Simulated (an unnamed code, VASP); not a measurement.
**Cross-check of Ti35Co between VASP and the unnamed code**

Wanted: the spread between two codes on one cell, functional and k mesh. The structure shown is the end of the VASP relaxation below.

Main program and level: unnamed code; plane waves, with VASP 6.6.1 beside it; single point at PBEsol.

In doubt: too few empty bands were carried, so the values of those runs are not to be relied on.

### Step 1. The starting structure

The cell holds 36 atoms: 1 Co and 35 Ti. Its edges and angles: a = 8.664 Å, b = 8.664 Å, c = 9.159 Å, α = 90.0°, β = 90.0°, γ = 120.0°. It derives from Ti. Nearest the centre at fractional (0.000, 0.000, 0.000): Co1 at 0.00 Å, Ti35 at 2.76 Å, Ti36 at 2.76 Å, Ti23 at 2.76 Å, Ti24 at 2.76 Å, Ti19 at 2.76 Å, Ti20 at 2.76 Å, Ti3 at 2.85 Å.

### Step 2. VASP: relaxation, PBEsol

This run makes the geometry at which the two programs are then compared.

Lines of VASP's logs that name or quote its potential files are left out.

INCAR

```
SYSTEM = Ti35Co
PREC = Normal
ENCUT = 300
EDIFF = 1E-05
NELM = 120
ISMEAR = 1
SIGMA = 0.2
LREAL = Auto
ALGO = Fast
GGA = PS
NBANDS = 104
ISPIN = 2
MAGMOM = 0.6 0 0 0 0 0 0 0 0 0 0 0 0 0 0 0 0 0 0 0 0 0 0.6 0 0 0 0 0 0 0 0 0 0 0 0.6 0.6
LASPH = .TRUE.
LMAXMIX = 4
LORBIT = 11
LWAVE = .FALSE.
LCHARG = .TRUE.
KPAR = 4
NCORE = 2
IBRION = 2
NSW = 50
ISIF = 2
EDIFFG = -0.03
POTIM = 0.4
MAXMIX = 40
ISYM = 2
```

POSCAR

```
Ti35Co
1.0
    8.6637890979      0.0000000000      0.0000000000
   -4.3318945491      7.5030614520      0.0000000000
    0.0000000000      0.0000000000      9.1594245262
Co Ti
1 35
Direct
    0.0000000000      0.0000000000      0.0000000000
    0.0000000000      0.0000000000      0.5000000000
    0.0000000000      0.3333333300      0.0000000000
    0.0000000000      0.3333333300      0.5000000000
    0.0000000000      0.6666666700      0.0000000000
    0.0000000000      0.6666666700      0.5000000000
    0.3333333300      0.0000000000      0.0000000000
    0.3333333300      0.0000000000      0.5000000000
    0.3333333300      0.3333333300      0.0000000000
    0.3333333300      0.3333333300      0.5000000000
    0.3333333300      0.6666666700      0.0000000000
    0.3333333300      0.6666666700      0.5000000000
    0.6666666700      0.0000000000      0.0000000000
    0.6666666700      0.0000000000      0.5000000000
    0.6666666700      0.3333333300      0.0000000000
    0.6666666700      0.3333333300      0.5000000000
    0.6666666700      0.6666666700      0.0000000000
    0.6666666700      0.6666666700      0.5000000000
    0.1111111100      0.2222222200      0.2500000000
    0.1111111100      0.2222222200      0.7500000000
    0.1111111100      0.5555555600      0.2500000000
    0.1111111100      0.5555555600      0.7500000000
    0.1111111100      0.8888888900      0.2500000000
    0.1111111100      0.8888888900      0.7500000000
    0.4444444400      0.2222222200      0.2500000000
    0.4444444400      0.2222222200      0.7500000000
    0.4444444400      0.5555555600      0.2500000000
    0.4444444400      0.5555555600      0.7500000000
    0.4444444400      0.8888888900      0.2500000000
    0.4444444400      0.8888888900      0.7500000000
    0.7777777800      0.2222222200      0.2500000000
    0.7777777800      0.2222222200      0.7500000000
    0.7777777800      0.5555555600      0.2500000000
    0.7777777800      0.5555555600      0.7500000000
    0.7777777800      0.8888888900      0.2500000000
    0.7777777800      0.8888888900      0.7500000000
```

KPOINTS

```
Automatic mesh
0
Gamma
5 5 4
0 0 0
```

Potentials, in the order of the species: Co and Ti (PBE family, release 64).

On the command line:

```console
$ mpirun -np 8 vasp_std
```

Numbers of over 12 decimals in the logs are rounded to 6 here.

What it wrote:

```text
[banner, memory and clock lines left out]
running    8 mpi-ranks, on    1 nodes
[...]
|                                                                             |
|               ----> ADVICE to this user running VASP <----                  |
|                                                                             |
|     You enforced a specific xc type in the INCAR file but a different       |
|     [... a line on the potential file left out ...]
|     I HOPE YOU KNOW WHAT YOU ARE DOING!                                     |
|                                                                             |

 LDA part: xc-table for (Slater+PW92), standard interpolation
 POSCAR, INCAR and KPOINTS ok, starting setup
[...]
entering main loop
       N       E                     dE             d eps       ncg     rms          rms(c)
DAV:   1     0.448746938125E+03    0.44875E+03   -0.32919E+04 21216   0.808E+02
DAV:   2    -0.239394882267E+03   -0.68814E+03   -0.65931E+03 21216   0.224E+02
DAV:   3    -0.331497959170E+03   -0.92103E+02   -0.85294E+02 32424   0.725E+01
DAV:   4    -0.338113423902E+03   -0.66155E+01   -0.63616E+01 31896   0.215E+01
[...]
RMM:  31    -0.297101717682E+03    0.59962E-04   -0.19230E-03 25631   0.137E-01    0.191E-01
RMM:  32    -0.297101583940E+03    0.13374E-03   -0.26707E-04 25703   0.377E-02    0.144E-01
RMM:  33    -0.297101582606E+03    0.13334E-05   -0.64949E-05 21626   0.186E-02
   1 F= -.29710158E+03 E0= -.29712274E+03  d E =-.297102E+03  mag=     0.0228
[... from here on, the cycles between the ionic steps are left out ...]
   2 F= -.29719055E+03 E0= -.29721170E+03  d E =-.889681E-01  mag=    -0.0069
   3 F= -.29729772E+03 E0= -.29731609E+03  d E =-.196140E+00  mag=    -0.0082
   4 F= -.29729784E+03 E0= -.29731607E+03  d E =-.196259E+00  mag=    -0.0276
   5 F= -.29730804E+03 E0= -.29732595E+03  d E =-.101996E-01  mag=     0.0186
   6 F= -.29731345E+03 E0= -.29733077E+03  d E =-.156057E-01  mag=     0.1556
   7 F= -.29731522E+03 E0= -.29733224E+03  d E =-.176834E-02  mag=     0.2229
 trial-energy change:   -0.001768  1 .order   -0.001681   -0.002371   -0.000990
 step:   2.9065(harm=  3.4170)  dis= 0.00518  next Energy=  -297.315453 (dE=-0.201E-02)
 reached required accuracy - stopping structural energy minimisation
```

Hardware: 8 MPI ranks of AMD EPYC 7R32 (Zen 2), shared host.

Parts of OUTCAR (step 2):

```text
  Total       -6.0400779     -6.0399246     -8.4832110      0.0003116     -0.0000949     -0.0000773
  in kB      -16.2531879    -16.2527754    -22.8273914      0.0008384     -0.0002552     -0.0002080
  external PRESSURE =     -18.4444515 kB  Pullay stress =       0.0000000 kB

 POSITION                                       TOTAL-FORCE (eV/Angst)
 -----------------------------------------------------------------------------------
      8.66377      0.00000      0.00000        -0.000085      0.000102      0.000097
      0.00002      0.00006      4.57970        -0.000216      0.000135     -0.000192
      7.19138      2.44259      0.00001        -0.014140      0.004742     -0.000362
     -1.42302      2.50369      4.57970         0.000593      0.011063      0.000310
      5.71099      5.00655      9.15942        -0.002306     -0.014986      0.000421
     -2.87520      5.01877      4.57972         0.010385     -0.004880     -0.000342
      2.85163      0.05384      9.15942         0.011520      0.010163      0.000286
     -1.45207      7.48359      4.57972         0.009845     -0.005881     -0.000271
      1.47241      2.44264      0.00001         0.013947      0.004732     -0.000274
      1.42301      2.50370      4.57970        -0.000309      0.010874      0.000237
      0.00003      5.00207      0.00000        -0.000109     -0.000080     -0.000275
      0.00001      5.00206      4.57971        -0.000032      0.000528      0.000261
      5.81216      0.05387      0.00001        -0.011222      0.009893     -0.000150
      1.45205      7.48361      4.57970        -0.009622     -0.006380      0.000129
[...]
-----------------------------------------------------------------------------------
    total drift:                               -0.000095     -0.000103      0.000058

  FREE ENERGIE OF THE ION-ELECTRON SYSTEM (eV)
  ---------------------------------------------------
  free  energy   TOTEN  =      -297.3152159792 eV

  energy  without entropy=     -297.3662995165  energy(sigma->0) =     -297.33224382

 reached required accuracy - stopping structural energy minimisation

 magnetization (x)
# of ion       s       p       d       tot
------------------------------------------
    1        0.001   0.000   0.139   0.140
    2       -0.000  -0.000  -0.004  -0.004
    3        0.000   0.000   0.005   0.006
    4        0.000   0.000   0.002   0.002
    5        0.000   0.000   0.005   0.006
    6        0.000   0.000   0.002   0.002
    7        0.000   0.000   0.005   0.006
    8        0.000   0.000   0.002   0.002
    9        0.000   0.000   0.005   0.006
   10        0.000   0.000   0.002   0.002
   11       -0.000  -0.001  -0.005  -0.005
   12       -0.000  -0.000  -0.003  -0.003
   13        0.000   0.000   0.005   0.006
[...]
--------------------------------------------------
tot          0.002   0.006   0.214   0.222

[... 1 further part left out ...]
```

(Continued in part 2 of 2.)

[Lines on the potential files, build, host, timing and source positions are cut from VASP's logs without a mark.]

[Logs are printed without paths, hosts, clocks, repeated set-up lines and the standing remarks that a program may print on its own settings, such as how far it seeks lower states.]

[Hosts, paths, dates, database ids (printed as entryN), source tags and the programs' standing remarks are cut or masked in the printed files.]

[The remark on too few empty bands rests on warnings of the unnamed-code runs; the VASP runs of these pairs gave none.]
